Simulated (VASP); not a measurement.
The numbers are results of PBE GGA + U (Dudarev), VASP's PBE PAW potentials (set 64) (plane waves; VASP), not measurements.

VASP input:

File KPOINTS:
```
Regular mesh
0
G
  6 6 6
0 0 0
```

**POSCAR**
```
TiPbO3
1.0
  3.9690500000   0.0000000000   0.0000000000
  0.0000000000   3.9690500000   0.0000000000
  0.0000000000   0.0000000000   3.9690500000
Ti Pb O
1 1 3
Cartesian
  1.9845250000   1.9845250000   1.9845250000
  0.0000000000   0.0000000000   0.0000000000
  1.9845250000   0.0000000000   1.9845250000
  0.0000000000   1.9845250000   1.9845250000
  1.9845250000   1.9845250000   0.0000000000
```

**INCAR**
```
SYSTEM = TiPbO3
PREC = Accurate
ENCUT = 400
EDIFF = 1E-6
NELM = 100
ALGO = Normal
LREAL = .FALSE.
LASPH = .TRUE.
ISMEAR = 0
SIGMA = 0.01
GGA = PE
LMAXMIX = 4
LWAVE = .FALSE.
LCHARG = .FALSE.
ISIF = 2
LDAU = .TRUE.
LDAUTYPE = 2
LDAUL = 2 -1 -1
LDAUU = 6.0 0 0
LDAUJ = 0 0 0
```

POTCAR, in this order: Ti_sv Pb_d O (PBE.64 set). Program: vasp_std.

Question: What will the output report for the number of irreducible k-points (NKPTS), largest plane-wave count, number of space-group operations, FFT grid (NGX, NGY, NGZ)?

Answer: 
```
Quantity                                       Value
--------------------------------------  ------------
number of irreducible k-points (NKPTS)            20
largest plane-wave count                        1155
number of space-group operations                  48
FFT grid (NGX, NGY, NGZ)                28 × 28 × 28
```

The structure comes from a computed database's TiPbO3 entry (Pm-3m); how it stands against other phases isn't given here. The cell was not relaxed at this level. The run is one of a series of settings (LDAU = .TRUE., LDAUJ = 0 0 0, LDAUL = 2 -1 -1, LDAUTYPE = 2, LDAUU = 6.0 0 0 against the base run), some of them coarse on purpose.
